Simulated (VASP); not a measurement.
# Cd2SeS (P1) in VASP: single point with r2SCAN

Aim: the single point of Cd2SeS with r2SCAN.

Everything below comes from runs of VASP 6.6.1. Logs are shortened: lines on timing, memory, paths and dates and some standing lists are left out, and cuts for length are marked.

## (1) The cell of the first run

The typed cell holds 16 atoms: a = 8.495 Å, b = 8.495 Å, c = 6.001 Å, α = 90.00°, β = 90.00°, γ = 90.00°.

## (2) Single point, r2SCAN

POSCAR

```
Cd2SeS
1.0
    8.4954953613      0.0000000000      0.0000000000
    0.0000000000      8.4954953613      0.0000000000
    0.0000000000      0.0000000000      6.0010680162
S Cd Se
4 8 4
Direct
    0.0028074878     -0.0013382386      0.0023309184
   -0.0008033669      0.4988408350      0.0010778081
    0.5012050291      0.0128931858     -0.0147845350
    0.4917821530      0.5054915361     -0.0112828250
   -0.0028924741      0.2532369107      0.7522156036
    0.2497291694     -0.0025353436      0.2321541759
   -0.0013001008      0.7494123332      0.7683175707
    0.2462763984      0.4972184458      0.2346085724
    0.5084584025      0.2479054970      0.7599572256
    0.7496751783     -0.0009806373      0.2454381447
    0.5029632550      0.7484798390      0.7670662935
    0.7483614233      0.4993127322      0.2410642566
    0.2532246689      0.2441258469      0.5025453789
    0.2551526318      0.7473776078      0.4873429183
    0.7536882463      0.2546634314      0.5091082107
    0.7466441603      0.7487279705      0.4907941373
```

INCAR.step1

```
SYSTEM = Cd2SeS
  PREC = Accurate
  ENCUT = 520
  ISMEAR = -1
  SIGMA = 0.026
  LREAL = Auto
  LASPH = .TRUE.
  NELM = 60
  NBANDS = 86
  GGA = PE
  ALGO = Normal
  EDIFF = 1E-4
  LWAVE = .TRUE.
  LCHARG = .FALSE.
```

INCAR.step2

```
SYSTEM = Cd2SeS
  PREC = Accurate
  ENCUT = 520
  EDIFF = 1E-7
  ISMEAR = -1
  SIGMA = 0.026
  LREAL = Auto
  LASPH = .TRUE.
  NELM = 60
  ALGO = Normal
  ISIF = 2
  LWAVE = .FALSE.
  LCHARG = .FALSE.
  METAGGA = R2SCAN
  LMIXTAU = .TRUE.
  NBANDS = 86
  ISTART = 1
```

KPOINTS

```
regular mesh
0
G
  2 2 2
  0 0 0
```

Potentials or basis: VASP PAW PBE potentials, release 64 (S, Cd, Se).

Command:

```sh
$ cat potpaw_PBE.64/S/POTCAR potpaw_PBE.64/Cd/POTCAR potpaw_PBE.64/Se/POTCAR > POTCAR
$ cp INCAR.step1 INCAR
$ mpirun -np 1 vasp_std > vasp.out
$ cp INCAR.step2 INCAR
$ mpirun -np 1 vasp_std > vasp.out
```

OUTCAR:

```text
SYSTEM = Cd2SeS
   PREC = Accurate
   ENCUT = 520
   EDIFF = 1E-7
   ISMEAR = -1
   LREAL = Auto
   LASPH = .TRUE.
   NELM = 60
   ISIF = 2
   METAGGA = R2SCAN
   ISTART = 1

 ion  position               nearest neighbor table
   1  0.003  0.999  0.002-   6 2.51   7 2.54  10 2.60   5 2.63
   2  0.999  0.499  0.001-   8 2.52   7 2.55   5 2.57  12 2.57
   3  0.501  0.013  0.985-   9 2.41  11 2.60   6 2.60  10 2.63
   4  0.492  0.505  0.989-  11 2.46   8 2.56   9 2.59  12 2.65
   5  0.997  0.253  0.752-  15 2.53   2 2.57   1 2.63  13 2.64
   6  0.250  0.997  0.232-   1 2.51   3 2.60  14 2.62  13 2.65
[... 8 lines left out ...]
  15  0.754  0.255  0.509-   5 2.53   9 2.57  12 2.63  10 2.69
  16  0.747  0.749  0.491-  10 2.59  12 2.60  11 2.65   7 2.71

  LATTYP: Found a simple tetragonal cell.
 ALAT       =     8.4954953613
 C/A-ratio  =     0.7063823545

  Lattice vectors:

 A1 = (   8.4954953613,   0.0000000000,   0.0000000000)
 A2 = (   0.0000000000,   8.4954953613,   0.0000000000)
 A3 = (   0.0000000000,   0.0000000000,   6.0010680162)

Analysis of symmetry for initial positions (statically):
=====================================================================
 Subroutine PRICEL returns:
 Original cell was already a primitive cell.

 Routine SETGRP: Setting up the symmetry group for a
 simple tetragonal supercell.

 Subroutine GETGRP returns: Found  1 space group operations
 (whereof  1 operations were pure point group operations)
 out of a pool of 16 trial point group operations.

The static configuration has the point symmetry C_1 .

Analysis of symmetry for dynamics (positions and initial velocities):
=====================================================================
 Subroutine PRICEL returns:
 Original cell was already a primitive cell.

 Routine SETGRP: Setting up the symmetry group for a
 simple tetragonal supercell.

 Subroutine GETGRP returns: Found  1 space group operations
 (whereof  1 operations were pure point group operations)
 out of a pool of 16 trial point group operations.

The dynamic configuration has the point symmetry C_1 .

 Subroutine INISYM returns: Found  1 space group operations
 (whereof  1 operations are pure point group operations),
 and found     1 'primitive' translations

----------------------------------------------------------------------------------------

                                     Primitive cell

  volume of cell :     433.1177

  direct lattice vectors                    reciprocal lattice vectors
     8.495495361  0.000000000  0.000000000     0.117709440  0.000000000  0.000000000
     0.000000000  8.495495361  0.000000000     0.000000000  0.117709440  0.000000000
     0.000000000  0.000000000  6.001068016     0.000000000  0.000000000  0.166637005

  length of vectors
     8.495495361  8.495495361  6.001068016     0.117709440  0.117709440  0.166637005

  position of ions in fractional coordinates (direct lattice)
     0.002807488  0.998661761  0.002330918
     0.999196633  0.498840835  0.001077808
     0.501205029  0.012893186  0.985215465
     0.491782153  0.505491536  0.988717175
     0.997107526  0.253236911  0.752215604
     0.249729169  0.997464656  0.232154176
[... 8 lines left out ...]
     0.753688246  0.254663431  0.509108211
     0.746644160  0.748727970  0.490794137

  ion indices of the primitive-cell ions
   primitive index   ion index
                 1           1
                 2           2
                 3           3
                 4           4
                 5           5
                 6           6
[... 8 lines left out ...]
                15          15
                16          16

----------------------------------------------------------------------------------------

 KPOINTS: regular mesh

Automatic generation of k-mesh.
 Grid dimensions read from file:
 generate k-points for:    2    2    2

 Generating k-lattice:

  Cartesian coordinates                     Fractional coordinates (reciprocal lattice)
     0.058854720  0.000000000  0.000000000     0.500000000  0.000000000  0.000000000
     0.000000000  0.058854720  0.000000000     0.000000000  0.500000000  0.000000000
     0.000000000  0.000000000  0.083318502     0.000000000  0.000000000  0.500000000

  Length of vectors
     0.058854720  0.058854720  0.083318502

  Shift w.r.t. Gamma in fractional coordinates (k-lattice)
     0.000000000  0.000000000  0.000000000

 Subroutine IBZKPT returns following result:
 ===========================================

 Found      8 irreducible k-points:

 Following reciprocal coordinates:
            Coordinates               Weight
  0.000000  0.000000  0.000000      1.000000
  0.500000  0.000000  0.000000      1.000000
  0.000000  0.500000  0.000000      1.000000
  0.500000  0.500000  0.000000      1.000000
  0.000000  0.000000  0.500000      1.000000
  0.500000  0.000000  0.500000      1.000000
  0.000000  0.500000  0.500000      1.000000
  0.500000  0.500000  0.500000      1.000000
   k-points           NKPTS =      8   k-points in BZ     NKDIM =      8   number of bands    NBANDS=     86
   number of dos      NEDOS =    301   number of ions     NIONS =     16
   total plane-waves  NPLWV = 196608
   dimension x,y,z NGX =    64 NGY =   64 NGZ =   48
   dimension x,y,z NGXF=   128 NGYF=  128 NGZF=   96
   ions per type =               4   8   4
   NGX,Y,Z   is equivalent  to a cutoff of  12.52, 12.52, 13.30 a.u.
   NGXF,Y,Z  is equivalent  to a cutoff of  25.05, 25.05, 26.59 a.u.
 SYSTEM =  Cd2SeS
   PREC   = accura    normal or accurate (medium, high low for compatibility)
   ISTART =      1    job   : 0-new  1-cont  2-samecut
   ICHARG =      0    charge: 1-file 2-atom 10-const
   ISPIN  =      1    spin polarized calculation?
   LNONCOLLINEAR =      F non collinear calculations
   LSORBIT =      F    spin-orbit coupling
   LASPH  =      T    aspherical Exc in radial PAW
   ENCUT  =  520.0 eV  38.22 Ry    6.18 a.u.  15.80 15.80 11.16*2*pi/ulx,y,z
   NELM   =     60;   NELMIN=  2; NELMDL=  0     # of ELM steps
   EDIFF  = 0.1E-06   stopping-criterion for ELM
   LREAL  =      T    real-space projection
   EDIFFG = 0.1E-05   stopping-criterion for IOM
   NSW    =      0    number of steps for IOM
   IBRION =     -1    ionic relax: 0-MD 1-quasi-New 2-CG
   NFREE  =      0    steps in history (QN), initial steepest desc. (CG)
   ISIF   =      2    stress and relaxation
   ISYM   =      2    0-nonsym 1-usesym 2-fastsym
   POTIM  = 0.5000    time-step for ionic-motion
   TEBEG  =    0.0;   TEEND  =   0.0 temperature during run
   PSTRESS=    0.0 pullay stress
   NELECT =     144.0000    total number of electrons
   NUPDOWN=      -1.0000    fix difference up-down
   EMIN   =  10.00;   EMAX   =-10.00  energy-range for DOS
   EFERMI =   0.00;   METHOD = LEGACY
   ISMEAR =    -1;   SIGMA  =   0.03  broadening in eV -4-tet -1-fermi 0-gaus
   EFERMI_NEDOS =   21; number of points for ismear=-14 and -15
   IALGO  =     38    algorithm
   IMIX   =      4    mixing-type and parameters
     AMIX     =   0.40;   BMIX     =  1.00
     AMIX_MAG =   1.60;   BMIX_MAG =  1.00
  volume/ion in A,a.u.               =      27.07       182.68
  Fermi-wavevector in a.u.,A,eV,Ry     =   1.134123  2.143183 17.500304  1.286236
  Thomas-Fermi vector in A             =   2.270827
   LORBIT       =      0    0 simple, 1 ext, 2 COOP (PROOUT), +10 PAW based schemes
   METAGGA = R2SCAN    functional components
   LHFCALC =     F    Hartree Fock is set to
   AEXX    =    0.0000 exact exchange contribution
   IVDW    =     0    specifies the selected vdW correction
   LEPSILON=     F    determine dielectric tensor
   LRPA    =     F    only Hartree local field effects (RPA)
 non-spin polarized calculation
  energy-cutoff  :      520.00
  volume of cell :      433.12
 maximum number of plane-waves:     11712
 NGX is ok and might be reduce to    64
   NGX = 31   NGY = 31   NGZ = 23

 number of electron     144.0000006 magnetization

 Free energy of the ion-electron system (eV)
  ---------------------------------------------------
  ext. energy  EPLUGINS =         0.00000000
  ---------------------------------------------------
  free energy    TOTEN  =      -261.92516914 eV

  energy without entropy =     -261.92516914  energy(sigma->0) =     -261.92516914

 E-fermi :   1.2868     XC(G=0):  -9.4608

 val. band max:        0.7131820938   @ k =   0.0000   0.0000   0.0000
 cond. band min:       1.9013950460   @ k =   0.0000   0.0000   0.0000
 fundamental gap:      1.1882129522
 Fermi energy:         1.2868019343

 k-point     1 :       0.0000    0.0000    0.0000
  band No.  band energies     occupation
      1     -12.2193      2.00000
      2     -11.9214      2.00000
      3     -11.8346      2.00000
      4     -11.7901      2.00000
      5     -11.7529      2.00000
      6     -11.6701      2.00000
[... 76 lines left out ...]
     83       5.3026      0.00000
     84       6.7019      0.00000

 k-point     2 :       0.5000    0.0000    0.0000
  band No.  band energies     occupation
      1     -12.1578      2.00000
      2     -11.9716      2.00000
      3     -11.8787      2.00000
      4     -11.7616      2.00000
      5     -11.7226      2.00000
      6     -11.6971      2.00000
[... 511 lines left out ...]
     83       6.6070      0.00000
     84       6.6966      0.00000

 k-point     8 :       0.5000    0.5000    0.5000
  band No.  band energies     occupation
      1     -12.0474      2.00000
      2     -11.8589      2.00000
      3     -11.8492      2.00000
      4     -11.8121      2.00000
      5     -11.7698      2.00000
      6     -11.7358      2.00000
[... 76 lines left out ...]
     83       6.8196      0.00000
     84       6.9540      0.00000
 [bands above 84 left out]

------------------------ aborting loop because EDIFF is reached ----------------------------------------

  FORCE on cell =-STRESS in cart. coord.  units (eV):
  Direction    XX          YY          ZZ          XY          YZ          ZX
  --------------------------------------------------------------------------------------
  -------------------------------------------------------------------------------------
  Total        0.5654540      2.8680504      1.0881668      0.1461143     -1.3360108      0.2983295
  in kB        2.0917119     10.6094141      4.0253169      0.5405021     -4.9421347      1.1035724
  external PRESSURE =       5.5754810 kB  Pullay stress =       0.0000000 kB

 VOLUME and BASIS-vectors are now :
 -----------------------------------------------------------------------------
  energy-cutoff  :      520.00
  volume of cell :      433.12
      direct lattice vectors                 reciprocal lattice vectors
     8.495495361  0.000000000  0.000000000     0.117709440  0.000000000  0.000000000
     0.000000000  8.495495361  0.000000000     0.000000000  0.117709440  0.000000000
     0.000000000  0.000000000  6.001068016     0.000000000  0.000000000  0.166637005

 POSITION                                       TOTAL-FORCE (eV/Angst)
 -----------------------------------------------------------------------------------
      0.02385      8.48413      0.01399        -0.383320      0.222884     -0.218373
      8.48867      4.23790      0.00647        -0.239117     -0.051447     -0.107786
      4.25798      0.10953      5.91235         0.136954     -0.971574      0.784691
      4.17793      4.29440      5.93336         0.434378     -0.497344      0.471501
      8.47092      2.15137      4.51410         0.601382     -0.181310      0.462885
      2.12157      8.47396      1.39317         0.241816      0.100353      0.051258
[... 8 lines left out ...]
      6.40296      2.16349      3.05519        -0.227074     -0.182811     -0.771466
      6.34311      6.36082      2.94529         0.229919      0.061163      0.468041
 -----------------------------------------------------------------------------------
    total drift:                                0.014825     -0.006574     -0.004843

  FREE ENERGIE OF THE ION-ELECTRON SYSTEM (eV)
  ---------------------------------------------------
  free  energy   TOTEN  =      -261.9251691426 eV

  energy  without entropy=     -261.9251691425  energy(sigma->0) =     -261.92516914
```

Run time: 38 min. Hardware: 1 thread of Oxide Virtual Turin-like, shared host; peak memory 0.57 GiB.

Results:

```
Free energy            : -261.9252 eV
Pressure               : 0.6 GPa
Largest force          : 1.256 eV/Å
Band gap on the k mesh : 1.19 eV
```

Forces in eV/Å, atoms in the order of the input:
```
S   -0.383  0.223 -0.218
S   -0.239 -0.051 -0.108
S    0.137 -0.972  0.785
S    0.434 -0.497  0.472
Cd   0.601 -0.181  0.463
Cd   0.242  0.100  0.051
Cd   0.167  0.031 -0.407
Cd   0.127 -0.220  0.185
Cd  -0.421  0.711 -0.210
Cd  -0.046  0.274 -0.316
Cd  -0.167  0.478 -0.328
Cd  -0.211 -0.061 -0.389
Se  -0.009  0.211 -0.194
Se  -0.236  0.076  0.517
Se  -0.227 -0.183 -0.771
Se   0.230  0.061  0.468
```

Stress tensor (GPa, compression positive):
```
 0.21  0.05  0.11
 0.05  1.06 -0.49
 0.11 -0.49  0.40
```

Levels at points of the mesh, in eV from the valence-band top:
```csv
k point,band 69,band 70,band 71,band 72,band 73,band 74,band 75,band 76
"(0.00, 0.00, 0.00)",-0.52,-0.06,-0.02,0.00,1.19,3.39,3.60,3.80
"(0.50, 0.00, 0.00)",-0.81,-0.61,-0.28,-0.11,2.73,2.85,4.09,4.20
"(0.00, 0.50, 0.00)",-0.75,-0.69,-0.21,-0.12,2.77,2.83,4.16,4.20
"(0.50, 0.50, 0.00)",-1.01,-0.98,-0.94,-0.91,3.54,3.61,3.69,3.81
"(0.00, 0.00, 0.50)",-0.73,-0.67,-0.47,-0.46,2.92,2.94,3.11,3.20
"(0.50, 0.00, 0.50)",-0.87,-0.80,-0.78,-0.52,3.43,3.53,3.56,3.78
"(0.00, 0.50, 0.50)",-0.90,-0.86,-0.69,-0.55,3.49,3.53,3.66,3.73
"(0.50, 0.50, 0.50)",-0.78,-0.72,-0.69,-0.68,4.14,4.18,4.22,4.36
```

Caveat: the k points lie up to 0.52 Å⁻¹ apart; the atoms stand as in a frame of molecular dynamics; the PAW data sets were made with another functional, which shifts forces and pressure a little.
